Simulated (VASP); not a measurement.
# A VASP study of ZrTa (PBE + D3(BJ)): structure first, properties next

What structure does ZrTa take at this level, and what are its properties? The steps: first try, rough relaxation of the start cell, full relaxation (PBE + D3(BJ)), second relaxation, density, ELF and potential (PBE + D3(BJ)), bands along the symmetry lines (PBE + D3(BJ)), total and projected DOS (PBE + D3(BJ)), bands along the symmetry lines (PBE + D3(BJ) + SOC) and bands along the symmetry lines (PBE + D3(BJ)), changed input. The cell is invented: it takes the structure of COD entry 1527321, ZrRu (space group 221 there), with some of its atoms replaced by other elements, volume scaled by an estimate. It may not be a known or stable phase.

Main program and level: VASP 6.6.1; PBE with D3(BJ); plane waves and PAW (Ta_pv, Zr_sv), in the first sound run; inputs show where later runs differ.

## 1. The starting structure

Before any relaxation, the start is as follows. It takes space group Pm-3m (No. 221, cubic). The conventional cell has a = 3.416 Å, b = 3.416 Å, c = 3.416 Å, α = 90.00°, β = 90.00°, γ = 90.00°. Ta has 8 Zr at 2.96 Å nearest. Zr has 8 Ta at 2.96 Å nearest. It derives from ZrRu. it takes the structure of COD entry 1527321, ZrRu (space group 221 there), with some of its atoms replaced by other elements, volume scaled by an estimate. Farther neighbours are not listed.

Coordinates:

```cif
data_structure
_symmetry_space_group_name_H-M 'P 1'
_symmetry_Int_Tables_number 1
_cell_length_a 3.4165
_cell_length_b 3.4165
_cell_length_c 3.4165
_cell_angle_alpha 90.000
_cell_angle_beta 90.000
_cell_angle_gamma 90.000
_cell_volume 39.88
loop_
_atom_site_label
_atom_site_type_symbol
_atom_site_fract_x
_atom_site_fract_y
_atom_site_fract_z
_atom_site_occupancy
Ta1 Ta 0.00000 0.00000 0.00000 1
Zr2 Zr 0.50000 0.50000 0.50000 1
```

## 2. First try

This run is made with a changed input; what comes of it follows.

The input, INCAR:

```
SYSTEM = ZrTa
PREC = Accurate
ENCUT = 400
EDIFF = 1E-06
NELM = 89
ISMEAR = 1
SIGMA = 0.2
LREAL = .FALSE.
ALGO = Normal
GGA = PE
IVDW = 12
NBANDS = 17
LORBIT = 11
LWAVE = .FALSE.
LCHARG = .FALSE.
IBRION = 2
NSW = 30
ISIF = 3
EDIFFG = -0.01
```

The input, POSCAR:

```
ZrTa
1.0
    3.4164710000      0.0000000000      0.0000000000
    0.0000000000      3.4164710000      0.0000000000
    0.0000000000      0.0000000000      3.4164710000
Ta Zr
1 1
Direct
    0.0000000000      0.0000000000      0.0000000000
    0.5000000000      0.5000000000      0.5000000000
```

The input, KPOINTS:

```
Automatic mesh
0
Gamma
1 1 1
0 0 0
```

The projector-augmented-wave data sets are Ta_pv and Zr_sv (PBE family, release 64).

The run is started by

```
mpirun -np 1 vasp_std
```

What it wrote:

```text
[banner, memory and clock lines left out]
running    1 mpi-ranks, on    1 nodes
 distrk:  each k-point on    1 cores,    1 groups
 distr:  one band on    1 cores,    1 groups

 POSCAR found type information on POSCAR TaZr
 POSCAR found :  2 types and       2 ions
 LDA part: xc-table for (Slater+PW92), standard interpolation
 POSCAR, INCAR and KPOINTS ok, starting setup
 FFT: planning ... GRIDC
 FFT: planning ... GRID_SOFT
 FFT: planning ... GRID
 WAVECAR not read
 entering main loop
       N       E                     dE             d eps       ncg     rms          rms(c)
DAV:   1     0.192372332512E+03    0.19237E+03   -0.10480E+04    34   0.110E+03
DAV:   2    -0.189772449480E+02   -0.21135E+03   -0.20944E+03    43   0.351E+02
DAV:   3    -0.260056961221E+02   -0.70285E+01   -0.69260E+01    42   0.683E+01
DAV:   4    -0.265521468360E+02   -0.54645E+00   -0.54386E+00    52   0.901E+00
DAV:   5    -0.265543687407E+02   -0.22219E-02   -0.22216E-02    52   0.859E-01    0.197E+01
DAV:   6    -0.262460140413E+02    0.30835E+00   -0.49077E-01    36   0.553E+00    0.969E+00
DAV:   7    -0.261776336456E+02    0.68380E-01   -0.38066E-01    44   0.482E+00    0.969E-01
DAV:   8    -0.261779929687E+02   -0.35932E-03   -0.15866E-02    52   0.793E-01    0.515E-01
DAV:   9    -0.261782097437E+02   -0.21678E-03   -0.65576E-03    44   0.677E-01    0.883E-02
DAV:  10    -0.261781406686E+02    0.69075E-04   -0.29985E-04    44   0.121E-01    0.357E-02
DAV:  11    -0.261781420003E+02   -0.13317E-05   -0.11358E-05    43   0.319E-02    0.630E-03
DAV:  12    -0.261781415189E+02    0.48144E-06   -0.98153E-07    28   0.475E-03
   1 F= -.27394268E+02 E0= -.27337849E+02  d E =-.273943E+02
 curvature:   0.00 expect dE= 0.000E+00 dE for cont linesearch  0.000E+00
 trial: gam= 0.00000 g(F)=  0.000E+00 g(S)=  0.429E+01 ort = 0.000E+00 (trialstep = 0.100E+01)
 search vector abs. value=  0.429E+01
 bond charge predicted
       N       E                     dE             d eps       ncg     rms          rms(c)
DAV:   1    -0.799347115885E+02   -0.53757E+02   -0.22015E+03    34   0.408E+02    0.156E+02
DAV:   2    -0.271915181223E+02    0.52743E+02   -0.64926E+01    34   0.818E+01    0.381E+01
DAV:   3    -0.161351601289E+02    0.11056E+02   -0.45765E+01    42   0.558E+01    0.249E+01
DAV:   4    -0.176603851996E+02   -0.15252E+01   -0.69202E+00    42   0.168E+01    0.914E+00
DAV:   5    -0.181953348029E+02   -0.53495E+00   -0.10441E+00    34   0.653E+00    0.517E+00
DAV:   6    -0.184592391588E+02   -0.26390E+00   -0.50990E-01    42   0.413E+00    0.170E+00
DAV:   7    -0.185010362641E+02   -0.41797E-01   -0.85049E-02    34   0.319E+00    0.955E-01
DAV:   8    -0.184954333272E+02    0.56029E-02   -0.26383E-02    42   0.146E+00    0.377E-01
DAV:   9    -0.184961352916E+02   -0.70196E-03   -0.22975E-03    42   0.298E-01    0.169E-01
DAV:  10    -0.184961221546E+02    0.13137E-04   -0.20086E-04    34   0.149E-01    0.450E-02
DAV:  11    -0.184961316529E+02   -0.94983E-05   -0.33091E-05    34   0.416E-02    0.136E-02
DAV:  12    -0.184961307465E+02    0.90641E-06   -0.19250E-06    25   0.136E-02
   2 F= -.20782204E+02 E0= -.20725785E+02  d E =0.661206E+01
[...]
3 F= -.28148529E+02 E0= -.28092110E+02  d E =-.754261E+00
[...]
4 F= -.28161289E+02 E0= -.28104870E+02  d E =-.767021E+00
 curvature:  -0.07 expect dE=-0.198E-02 dE for cont linesearch -0.198E-02
 ZBRENT: interpolating
 opt :   0.3215  next Energy=   -28.165213 (dE=-0.771E+00)
 bond charge predicted
       N       E                     dE             d eps       ncg     rms          rms(c)
DAV:   1    -0.267167774878E+02   -0.10149E-01   -0.94230E-01    34   0.906E+00    0.214E+00
DAV:   2    -0.266950079487E+02    0.21770E-01   -0.58484E-02    34   0.223E+00    0.606E-01
DAV:   3    -0.266904425271E+02    0.45654E-02   -0.27460E-02    42   0.122E+00    0.337E-01
DAV:   4    -0.266909496499E+02   -0.50712E-03   -0.25314E-04    42   0.116E-01    0.182E-01
DAV:   5    -0.266914422394E+02   -0.49259E-03   -0.97159E-04    42   0.186E-01    0.402E-02
DAV:   6    -0.266914655397E+02   -0.23300E-04   -0.25765E-05    50   0.331E-02    0.181E-02
DAV:   7    -0.266914697277E+02   -0.41880E-05   -0.14459E-06    25   0.119E-02    0.640E-03
DAV:   8    -0.266914709212E+02   -0.11935E-05   -0.91934E-07    17   0.708E-03    0.110E-03
DAV:   9    -0.266914709475E+02   -0.26307E-07   -0.14756E-07    17   0.247E-03
   5 F= -.28165341E+02 E0= -.28108922E+02  d E =-.771073E+00
 curvature:  -0.13 expect dE=-0.260E-05 dE for cont linesearch -0.260E-05
 trial: gam= 0.00000 g(F)=  0.486E-78 g(S)=  0.200E-04 ort =-0.927E-02 (trialstep = 0.864E+00)
 search vector abs. value=  0.200E-04
 reached required accuracy - stopping structural energy minimisation
```

Elapsed: 3.6 s, on 1 MPI rank of Intel Xeon 6975P-C (Granite Rapids), shared host; peak memory 0.15 GiB.

Lines that name or quote the potential files are left out of all logs, and their timing lines are given in words.

Parts of OUTCAR (step 2):

```text
ion  position               nearest neighbor table
   1  0.000  0.000  0.000-   2 2.96   2 2.96   2 2.96   2 2.96   2 2.96   2 2.96   2 2.96   2 2.96

  LATTYP: Found a simple cubic cell.
 ALAT       =     3.4164710000

 Subroutine GETGRP returns: Found 48 space group operations
 (whereof 48 operations were pure point group operations)

The static configuration has the point symmetry O_h .

 Found      1 irreducible k-points:

   k-points           NKPTS =      1   k-points in BZ     NKDIM =      1   number of bands    NBANDS=     17

   dimension x,y,z NGX =    24 NGY =   24 NGZ =   24
   dimension x,y,z NGXF=    48 NGYF=   48 NGZF=   48

   ENCUT  =  400.0 eV  29.40 Ry    5.42 a.u.   5.57  5.57  5.57*2*pi/ulx,y,z

   NELECT =      23.0000    total number of electrons

 k-points in reciprocal lattice and weights: Automatic mesh
   0.00000000  0.00000000  0.00000000       1.000

 Edisp (eV)   -1.45466

 average (electrostatic) potential at core
       1 -31.8973       2 -72.2815

 E-fermi :  10.5985

 k-point     1 :       0.0000    0.0000    0.0000
  band No.  band energies     occupation
    ...
      9       5.2776      2.00000
     10       5.2776      2.00000
     11      10.5985      1.00000
     12      10.5985      1.00000
     13      10.5985      1.00000
     14      14.1780     -0.00000
     15      14.1780     -0.00000
     16      17.6023      0.00000
     17      17.6023      0.00000

 Edisp (eV)   -1.47387

  Total       0.01664     0.01664     0.01664    -0.00000    -0.00000     0.00000
  in kB       0.80411     0.80411     0.80411    -0.00000    -0.00000     0.00000
  external pressure =        0.80 kB  Pullay stress =        0.00 kB

  energy-cutoff  :      400.00
  volume of cell :       33.15
      direct lattice vectors                 reciprocal lattice vectors
     3.212436038 -0.000000000 -0.000000000     0.311290245  0.000000000 -0.000000000
    -0.000000000  3.212436038 -0.000000000     0.000000000  0.311290245  0.000000000
     0.000000000 -0.000000000  3.212436038     0.000000000  0.000000000  0.311290245

 POSITION                                       TOTAL-FORCE (eV/Angst)
 -----------------------------------------------------------------------------------
      0.00000      0.00000      0.00000         0.000000      0.000000      0.000000
      1.60622      1.60622      1.60622        -0.000000     -0.000000      0.000000
 -----------------------------------------------------------------------------------
    total drift:                                0.000000      0.000000     -0.000000

  FREE ENERGIE OF THE ION-ELECTRON SYSTEM (eV)
  ---------------------------------------------------
  free  energy   TOTEN  =       -28.1653407953 eV

  energy  without entropy=      -27.9960839202  energy(sigma->0) =      -28.10892184

 reached required accuracy - stopping structural energy minimisation

 total charge
# of ion       s       p       d       tot
------------------------------------------
    1        0.544   5.920   2.837   9.301
    2        2.371   5.878   2.291  10.539
--------------------------------------------------
tot          2.915  11.798   5.127  19.840
```

CONTCAR:

```
ZrTa
   1.00000000000000
     3.2124360381690349   -0.0000000000000000   -0.0000000000000000
    -0.0000000000000000    3.2124360381690349   -0.0000000000000000
     0.0000000000000000   -0.0000000000000000    3.2124360381690349
  Ta              Zr
     1     1
Direct
     0.0000000000000000    0.0000000000000000    0.0000000000000000
     0.5000000000000000    0.5000000000000000    0.5000000000000000
```

The run converged, but on settings that are not sound, so its numbers are not to be trusted.

The fault in the input: one k point for a small cell (k-mesh = [1, 1, 1]). A small cell needs a mesh; Γ alone serves large cells only.

## 3. Rough relaxation of the start cell

The start is only an estimate, so a cheap relaxation brings it near a minimum before any careful run.

The input, INCAR:

```
SYSTEM = ZrTa
PREC = Normal
ENCUT = 400
EDIFF = 1E-05
NELM = 60
ISMEAR = 1
SIGMA = 0.2
LREAL = .FALSE.
ALGO = Fast
GGA = PE
IVDW = 12
NBANDS = 17
LORBIT = 11
LWAVE = .FALSE.
LCHARG = .FALSE.
IBRION = 2
NSW = 40
ISIF = 3
EDIFFG = -0.04
```

POSCAR is that of step 2.

The input, KPOINTS:

```
Automatic mesh
0
Gamma
5 5 5
0 0 0
```

The run is started by

```
mpirun -np 1 vasp_std
```

What it wrote:

```text
[... set-up lines as in an earlier step ...]
 entering main loop
       N       E                     dE             d eps       ncg     rms          rms(c)
DAV:   1     0.172226712500E+03    0.17223E+03   -0.11073E+04   340   0.109E+03
DAV:   2    -0.112833432629E+02   -0.18351E+03   -0.18150E+03   398   0.355E+02
DAV:   3    -0.204359898911E+02   -0.91526E+01   -0.90256E+01   594   0.610E+01
DAV:   4    -0.206072725104E+02   -0.17128E+00   -0.17076E+00   422   0.752E+00
DAV:   5    -0.206109275085E+02   -0.36550E-02   -0.36540E-02   520   0.750E-01    0.180E+01
RMM:   6    -0.200194427697E+02    0.59148E+00   -0.78201E-01   340   0.686E+00    0.813E+00
RMM:   7    -0.198918336299E+02    0.12761E+00   -0.69544E-01   352   0.591E+00    0.810E-01
RMM:   8    -0.199002298678E+02   -0.83962E-02   -0.83271E-02   389   0.172E+00    0.582E-01
RMM:   9    -0.199018539899E+02   -0.16241E-02   -0.15311E-02   411   0.793E-01    0.126E-01
RMM:  10    -0.199020340329E+02   -0.18004E-03   -0.31163E-03   431   0.354E-01    0.665E-02
RMM:  11    -0.199020804622E+02   -0.46429E-04   -0.78508E-04   434   0.161E-01    0.426E-02
RMM:  12    -0.199020887290E+02   -0.82669E-05   -0.28872E-04   408   0.983E-02    0.116E-02
RMM:  13    -0.199020959527E+02   -0.72237E-05   -0.10039E-04   345   0.560E-02    0.782E-03
RMM:  14    -0.199021013932E+02   -0.54405E-05   -0.41379E-05   299   0.413E-02
   1 F= -.21118228E+02 E0= -.21114399E+02  d E =-.211182E+02
 curvature:   0.00 expect dE= 0.000E+00 dE for cont linesearch  0.000E+00
 trial: gam= 0.00000 g(F)=  0.000E+00 g(S)=  0.752E-01 ort = 0.000E+00 (trialstep = 0.100E+01)
 search vector abs. value=  0.752E-01
 bond charge predicted
       N       E                     dE             d eps       ncg     rms          rms(c)
DAV:   1    -0.206733040563E+02   -0.77121E+00   -0.29204E+01   342   0.554E+01    0.107E+01
RMM:   2    -0.198998141250E+02    0.77349E+00   -0.16872E+00   360   0.113E+01    0.298E+00
RMM:   3    -0.197460817318E+02    0.15373E+00   -0.91677E-01   374   0.720E+00    0.218E+00
RMM:   4    -0.197707589368E+02   -0.24677E-01   -0.16258E-01   402   0.249E+00    0.480E-01
RMM:   5    -0.197792522991E+02   -0.84934E-02   -0.51970E-02   421   0.120E+00    0.396E-01
RMM:   6    -0.197831467513E+02   -0.38945E-02   -0.14349E-02   438   0.634E-01    0.107E-01
RMM:   7    -0.197835286398E+02   -0.38189E-03   -0.43891E-03   441   0.369E-01    0.934E-02
RMM:   8    -0.197836350403E+02   -0.10640E-03   -0.10646E-03   433   0.228E-01    0.331E-02
RMM:   9    -0.197836864855E+02   -0.51445E-04   -0.43149E-04   407   0.132E-01    0.209E-02
RMM:  10    -0.197837174393E+02   -0.30954E-04   -0.21322E-04   313   0.932E-02    0.131E-02
RMM:  11    -0.197837381429E+02   -0.20704E-04   -0.14320E-04   289   0.774E-02    0.572E-03
RMM:  12    -0.197837541888E+02   -0.16046E-04   -0.11968E-04   246   0.650E-02    0.246E-03
RMM:  13    -0.197837671846E+02   -0.12996E-04   -0.92839E-05   238   0.572E-02    0.167E-03
RMM:  14    -0.197837775092E+02   -0.10325E-04   -0.77861E-05   190   0.507E-02    0.641E-04
RMM:  15    -0.197837861492E+02   -0.86399E-05   -0.67225E-05   182   0.470E-02
   2 F= -.21098565E+02 E0= -.21095583E+02  d E =0.196630E-01
 trial-energy change:    0.019663  1 .order    0.023728   -0.075162    0.122617
 step:   0.4099(harm=  0.3800)  dis= 0.00000  next Energy=   -21.133911 (dE=-0.157E-01)
 bond charge predicted
       N       E                     dE             d eps       ncg     rms          rms(c)
DAV:   1    -0.201751154459E+02   -0.39134E+00   -0.10236E+01   344   0.338E+01    0.575E+00
RMM:   2    -0.199224182774E+02    0.25270E+00   -0.64548E-01   358   0.700E+00    0.174E+00
RMM:   3    -0.198695887728E+02    0.52830E-01   -0.30840E-01   371   0.432E+00    0.116E+00
RMM:   4    -0.198756961346E+02   -0.61074E-02   -0.42165E-02   409   0.131E+00    0.216E-01
RMM:   5    -0.198777666028E+02   -0.20705E-02   -0.14204E-02   415   0.700E-01    0.171E-01
RMM:   6    -0.198783180103E+02   -0.55141E-03   -0.26460E-03   442   0.307E-01    0.122E-01
RMM:   7    -0.198786906476E+02   -0.37264E-03   -0.95930E-04   436   0.219E-01    0.970E-02
RMM:   8    -0.198787222832E+02   -0.31636E-04   -0.49528E-04   373   0.134E-01    0.723E-03
RMM:   9    -0.198787427161E+02   -0.20433E-04   -0.17237E-04   344   0.885E-02    0.198E-02
RMM:  10    -0.198787553616E+02   -0.12645E-04   -0.10411E-04   294   0.690E-02    0.626E-03
RMM:  11    -0.198787656450E+02   -0.10283E-04   -0.80121E-05   263   0.573E-02    0.184E-03
RMM:  12    -0.198787740736E+02   -0.84286E-05   -0.65486E-05   198   0.498E-02
   3 F= -.21134161E+02 E0= -.21131883E+02  d E =-.159327E-01
 curvature:  -0.19 expect dE=-0.153E-05 dE for cont linesearch -0.153E-05
 trial: gam=-0.01026 g(F)=  0.781E-66 g(S)=  0.808E-05 ort = 0.779E-03 (trialstep = 0.882E+00)
 search vector abs. value=  0.968E-09
 reached required accuracy - stopping structural energy minimisation
```

The job ended after 4.4 s (1 MPI rank; peak memory 0.13 GiB).

Parts of OUTCAR (step 3):

```text
The static configuration has the point symmetry O_h .

 Found     10 irreducible k-points:

   k-points           NKPTS =     10   k-points in BZ     NKDIM =     10   number of bands    NBANDS=     17

   dimension x,y,z NGX =    18 NGY =   18 NGZ =   18
   dimension x,y,z NGXF=    36 NGYF=   36 NGZF=   36

   NELECT =      23.0000    total number of electrons

 Edisp (eV)   -1.31478

 E-fermi :   7.9220

 k-point     1 :       0.0000    0.0000    0.0000
  band No.  band energies     occupation
    ...
      6     -17.7289      2.00000
      7     -17.7289      2.00000
      8       1.2152      2.00000
      9       4.5172      2.00000
     10       4.5172      2.00000
     11       8.8730     -0.00000
     12       8.8730     -0.00000
     13       8.8730     -0.00000
     14      11.9572      0.00000
     15      11.9572      0.00000
    ...

 k-point     2 :       0.2000    0.0000    0.0000
  band No.  band energies     occupation
    ...
      6     -17.7326      2.00000
      7     -17.7326      2.00000
      8       2.0230      2.00000
      9       4.9578      2.00000
     10       5.1208      2.00000
     11       8.7771     -0.00000
     12       8.7771     -0.00000
     13       9.2456     -0.00000
     14      10.6858     -0.00000
     15      12.1894      0.00000
    ...

 Edisp (eV)   -1.25539

  Total      -0.01057    -0.01057    -0.01057     0.00000    -0.00000     0.00000
  in kB      -0.43760    -0.43760    -0.43760     0.00000    -0.00000     0.00000
  external pressure =       -0.44 kB  Pullay stress =        0.00 kB

  energy-cutoff  :      400.00
  volume of cell :       38.68
      direct lattice vectors                 reciprocal lattice vectors
     3.382048193  0.000000000  0.000000000     0.295678814 -0.000000000  0.000000000
     0.000000000  3.382048193  0.000000000    -0.000000000  0.295678814 -0.000000000
    -0.000000000  0.000000000  3.382048193     0.000000000 -0.000000000  0.295678814

 POSITION                                       TOTAL-FORCE (eV/Angst)
 -----------------------------------------------------------------------------------
      0.00000      0.00000      0.00000         0.000000     -0.000000      0.000000
      1.69102      1.69102      1.69102        -0.000000      0.000000      0.000000
 -----------------------------------------------------------------------------------
    total drift:                                0.000000     -0.000000     -0.000000

  FREE ENERGIE OF THE ION-ELECTRON SYSTEM (eV)
  ---------------------------------------------------
  free  energy   TOTEN  =       -21.1341608157 eV

  energy  without entropy=      -21.1273287757  energy(sigma->0) =      -21.13188347

 total charge
# of ion       s       p       d       tot
------------------------------------------
    1        0.380   6.100   2.428   8.908
    2        2.234   5.965   1.863  10.062
--------------------------------------------------
tot          2.614  12.064   4.291  18.969

[... 5 parts as in an earlier step ...]

[... 6 further parts left out ...]
```

This run has no spin polarisation. Its electron count is odd, so without a moment it is a metal by construction. The k-mesh is coarse for a metal. This relaxation is a rough one on cheap settings, only to bring the start near its minimum. Dispersion corrections of this kind ignore metallic screening and tend to overbind metals. The run keeps the 48 symmetry operations of its start, so it cannot find a distortion of lower symmetry.

Step by step:

```
step  energy less that of the first step (eV)  largest force (eV/Å)  pressure (GPa)  volume (Å³)
   1                                   0.0000                0.0000           -4.09        39.88
   2                                   0.0197                0.0000            7.20        37.01
   3                                  -0.0159                0.0000           -0.04        38.68
```

```
conventional cell, symmetrised  before  after  change
                         a (Å)   3.416  3.382  -1.0 %
                         b (Å)   3.416  3.382  -1.0 %
                         c (Å)   3.416  3.382  -1.0 %
              volume (Å³/atom)   19.94  19.34  -3.0 %
```

The relaxed structure:

```
Ta Zr
1.0
     3.38205    0.00000    0.00000
     0.00000    3.38205    0.00000
     0.00000    0.00000    3.38205
Ta Zr
1 1
Cartesian
  0.0000 0.0000 0.0000
  1.6910 1.6910 1.6910
```

This step gave:

| Item | Value |
| --- | --- |
| electrons | 23 |
| bands | 17 |
| irreducible k-points | 10 |
| symmetry operations | 48 |
| free energy (TOTEN) | -21.13 eV |
| energy at zero smearing | -21.13 eV |
| Fermi energy | 7.922 eV |
| pressure | -0.04376 GPa |
| metallic | yes |
| SCF cycles over all ionic steps | 41 |

It ends with forces that vanish by symmetry and a pressure of -0.04 GPa.

[end of part 1 of 4]

[Lines on the potential files, build, host, timing and source positions are cut from VASP's logs without a mark.]

[Logs are printed without paths, hosts, clocks, repeated set-up lines and the standing remarks that a program may print on its own settings, such as how far it seeks lower states.]

[Hosts, paths, dates, database ids (printed as entryN), source tags and the programs' standing remarks are cut or masked in the printed files.]

[A measured line is paired with the nearest computed mode of its activity, which favours agreement.]

[In band tables of VASP the shares of atoms and orbitals are scaled to a sum of 1 inside the atoms' spheres.]
